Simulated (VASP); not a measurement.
Here is the system:

```xyz
3
Lattice="1.8499 -3.2041 0.0000 1.8499 3.2041 0.0000 0.0000 0.0000 6.5187" Properties=species:S:1:pos:R:3 pbc="T T T"
Sn     0.0000     0.0000     0.0000
S      1.8499     1.0680     1.4968
S      1.8499    -1.0680     5.0220
```

All values below come from revTPSS meta-GGA, VASP's PBE PAW potentials (set 64) (plane waves; VASP 6.6.1). Settings: 520 eV cut-off, 7×7×4 Γ-centred mesh, Gaussian smearing of 0.050 eV, potentials Sn_d S.

Without a dispersion term in the relaxation, distances and binding between the weakly bound layers, chains or molecules are unreliable, and so is what depends on them.

Problem. The ions and cell shape at fixed volume are relaxed. What does this cell relax into?

Solution. 
```xyz
3
Lattice="1.8315 -3.1723 0.0000 1.8315 3.1723 0.0000 0.0000 0.0000 6.6502" Properties=species:S:1:pos:R:3 pbc="T T T"
Sn     1.8315    -3.1723     0.0000
S      1.8315     1.0574     1.4829
S      1.8315    -1.0574     5.1673
```
Space group P-3m1 (164), at a tolerance of 0.03 Å.

Problem. How much energy does the relaxation gain?

Solution. The energy (σ→0) changes by -4.8 meV/atom, in 5 ionic steps.

```csv
step,E(σ→0) (eV),max force (eV/Å),pressure (GPa),volume (Å³)
1,2.4400,0.286,-2.08,77.28
2,2.4334,0.159,-1.53,77.28
3,2.4299,0.022,-0.74,77.28
4,2.4266,0.008,-0.44,77.28
5,2.4256,0.006,-0.15,77.28
```

The compound is SnS2 in the 1T layered structure. This cell is one point of a volume scan, at 1.03 of the reference volume. Symmetry was kept, so distortions that lower it aren't found.
